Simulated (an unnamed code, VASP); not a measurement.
# W2CCl2 (W2CCl2 MXene, 1 layer) in two plane-wave programs, part 2 of 2

Wanted: the spread between two codes on one cell, functional and k mesh. Of the first pair: The structure shown is the start of the unnamed-code relaxation below; VASP solves that cell, so the two are compared at the walk's first step.

VASP 6.6.1 and the unnamed code.

So far: Set-up; the unnamed code: relaxation, PBE; VASP: single point, PBE, start cell, pair 1.

## (4) Comparison

Known differences besides the potentials themselves: the data sets hold 46 valence electrons in the unnamed code (on its default PAW (the set named soft_2) files) and 30 in VASP; the cutoff is 420 eV in the unnamed code and 520 eV in VASP. Total energies have different zeros and are not compared.

Forces (eV/Å; atoms numbered as in POSCAR):

| atom | unnamed code x, y, z | VASP x, y, z |
| --- | --- | --- |
| Cl1 | 0.000, 0.000, -1.643 | 0.000, 0.000, -1.630 |
| Cl2 | 0.000, 0.000, 1.643 | 0.000, 0.000, 1.630 |
| W3 | 0.000, 0.000, 1.828 | 0.000, 0.000, 1.890 |
| W4 | 0.000, 0.000, -1.828 | 0.000, 0.000, -1.890 |
| C5 | 0.000, 0.000, 0.000 | 0.000, 0.000, 0.000 |

The forces differ by 23 meV/Å r.m.s., which is 2.6 % of the r.m.s. force of 0.912 eV/Å (both taken over all components). Where the cell holds vacuum, a pressure given here is an average over it and none of the material.

## (5) the unnamed code: relaxation, PBE

This run makes the geometry at which the two programs are then compared.

The structure compared here is the end of the unnamed-code relaxation.

This is the run of step 2 again, met here at its other cell.

## (6) VASP: single point, PBE, cell relaxed in part, pair 2

The same cell, functional, mesh and smearing now go to VASP, with its own data sets.

File INCAR:

```
SYSTEM = W2CCl2
PREC = Accurate
ENCUT = 600
EDIFF = 1E-06
NELM = 120
ISMEAR = -1
SIGMA = 0.05
LREAL = .FALSE.
ALGO = Normal
GGA = PE
NBANDS = 21
LASPH = .TRUE.
LORBIT = 11
LWAVE = .FALSE.
LCHARG = .FALSE.
ISIF = 2
LDIPOL = .TRUE.
IDIPOL = 3
DIPOL = 0.5 0.5 0.5
LVHAR = .TRUE.
GGA_COMPAT = .FALSE.
EFERMI = MIDGAP
NELMDL = -8
KPAR = 2
```

File POSCAR:

```
W2CCl2
1.0
    3.3806590645      0.0000000000      0.0000000000
   -1.6903295323      2.9277366314      0.0000000000
    0.0000000000      0.0000000000     20.8631248233
Cl W C
2 2 1
Direct
    0.3333333333      0.6666666667      0.3692906629
    0.6666666667      0.3333333333      0.6307093370
    0.6666666667      0.3333333333      0.4560939566
    0.3333333333      0.6666666667      0.5439060434
    0.0000000000      0.0000000000      0.5000000000
```

File KPOINTS:

```
Automatic mesh
0
Gamma
12 12 1
0 0 0
```

The projector-augmented-wave data sets are Cl, W and C (PBE family, release 64).

Run with:

```bash
mpirun -np 2 vasp_std
```

Numbers of over 12 decimals in the logs are rounded to 6 here.

Output:

```text
[... set-up lines as in an earlier step ...]
 entering main loop
       N       E                     dE             d eps       ncg     rms          rms(c)
DAV:   1     0.244621646091E+03    0.24462E+03   -0.12592E+04   798   0.127E+03
DAV:   2    -0.130085163317E+02   -0.25763E+03   -0.24748E+03  1192   0.259E+02
DAV:   3    -0.436714661103E+02   -0.30663E+02   -0.29995E+02   987   0.966E+01
DAV:   4    -0.448291698768E+02   -0.11577E+01   -0.11490E+01  1170   0.204E+01
[...]
DAV:  21    -0.398241799619E+02   -0.62840E-05   -0.26842E-07   693   0.230E-03    0.342E-04
DAV:  22    -0.398241824105E+02   -0.24485E-05   -0.10426E-07   607   0.150E-03    0.495E-04
DAV:  23    -0.398241831809E+02   -0.77042E-06   -0.49318E-08   579   0.851E-04
   1 F= -.39824183E+02 E0= -.39815760E+02  d E =-.168455E-01
```

From OUTCAR (step 6):

```text
  Total       -0.2927594     -0.2927594     -0.4953517      0.0000000     -0.0000000      0.0000000
  in kB       -2.2714791     -2.2714791     -3.8433641      0.0000000     -0.0000000      0.0000000
  external PRESSURE =      -2.7954407 kB  Pullay stress =       0.0000000 kB

 POSITION                                       TOTAL-FORCE (eV/Angst)
 -----------------------------------------------------------------------------------
     -0.00000      1.95182      7.70456        -0.000000     -0.000000      0.044901
      1.69033      0.97591     13.15857        -0.000000      0.000000     -0.044901
      1.69033      0.97591      9.51555         0.000000     -0.000000      0.122787
     -0.00000      1.95182     11.34758         0.000000      0.000000     -0.122787
      0.00000      0.00000     10.43156         0.000000      0.000000      0.000000
 -----------------------------------------------------------------------------------
    total drift:                                0.000000     -0.000000      0.000003

  FREE ENERGIE OF THE ION-ELECTRON SYSTEM (eV)
  ---------------------------------------------------
  free  energy   TOTEN  =       -39.8241831809 eV

  energy  without entropy=      -39.8073376342  energy(sigma->0) =      -39.81576041

[... 1 part as in an earlier step ...]

[... 2 further parts left out ...]
[key lines of the parts left out:]
E-fermi :   0.2278
```

## (7) Comparison

What differs besides the data sets and the points named for the pairs above, as far as they apply: the data sets hold 46 valence electrons in the unnamed code (on its default PAW (the set named soft_2) files) and 30 in VASP; the cutoff is 420 eV in the unnamed code and 600 eV in VASP; the unnamed code's pressure holds a Pulay correction, VASP's none. Total energies have different zeros and are not compared.

Both answers:

| quantity | unnamed code | VASP | difference |
| --- | --- | --- | --- |
| pressure (GPa) | 0.02 | -0.28 | +0.29 |
| gap on the k mesh (eV) | 0.123 | 0.126 | -0.003 |

Forces (eV/Å; atoms numbered as in POSCAR):

| atom | unnamed code x, y, z | VASP x, y, z |
| --- | --- | --- |
| Cl1 | 0.000, 0.000, 0.001 | 0.000, 0.000, 0.045 |
| Cl2 | 0.000, 0.000, -0.001 | 0.000, 0.000, -0.045 |
| W3 | 0.000, 0.000, -0.007 | 0.000, 0.000, 0.123 |
| W4 | 0.000, 0.000, 0.007 | 0.000, 0.000, -0.123 |
| C5 | 0.000, 0.000, 0.000 | 0.000, 0.000, 0.000 |

The forces differ by 50 meV/Å r.m.s., where the r.m.s. force is 0.002 eV/Å in the unnamed code and 0.048 eV/Å in VASP: the atoms lie near their places of rest in the unnamed code, so a percentage would say little (all taken over all components). A gap on the mesh is an upper bound, since the band edges may lie between its points; neither run holds spin-orbit coupling, which can move the band edges of a compound of W. Where the cell holds vacuum, a pressure given here is an average over it and none of the material.

## (8) Other set-ups

Further runs change the set-up of one program: the unnamed code's method, potentials or start, or VASP's data sets, cutoff or form of LDA. The table gives the unnamed code less VASP for each quantity, since a change that brings one quantity closer may part another.

| run | r.m.s. force difference (meV/Å) | pressure (GPa) | gap on the k mesh (eV) |
| --- | --- | --- | --- |
| as above | 50 | 0.29 | -0.0032 |
| VASP with the data sets Cl, W_sv and C | 24 | -0.16 | 0.0031 |

## (9) Summary of results

```yaml
r_m_s_force_difference_single_point_pbe_start_cell_pair_1: 2.6 % of the r.m.s. force
r_m_s_force_difference_single_point_pbe_cell_relaxed_in_part_pair_2: 50 meV/Å
```

**Reading.** The r.m.s. force difference is 50 meV/Å (single point, PBE, cell relaxed in part, pair 2), beyond the 12 meV/Å picked in this series as the mark of a large difference. The data sets hold unlike numbers of valence electrons (46 in the unnamed code and 30 in VASP), so part of the differences may come from the potentials. Single point, PBE, cell relaxed in part, pair 2, VASP with the data sets Cl, W_sv and C: r.m.s. force difference goes from 50 to 24 meV/Å; the difference in pressure goes from 0.29 to -0.16 GPa; the difference in gap on the k mesh goes from -0.0032 to 0.0031 eV. How closely two codes agree says nothing of how well the functional describes the real material.

[Lines on the potential files, build, host, timing and source positions are cut from VASP's logs without a mark.]

[Logs are printed without paths, hosts, clocks, repeated set-up lines and the standing remarks that a program may print on its own settings, such as how far it seeks lower states.]

[Hosts, paths, dates, database ids (printed as entryN), source tags and the programs' standing remarks are cut or masked in the printed files.]

[VASP runs that did not converge can be left out without a line of their own.]
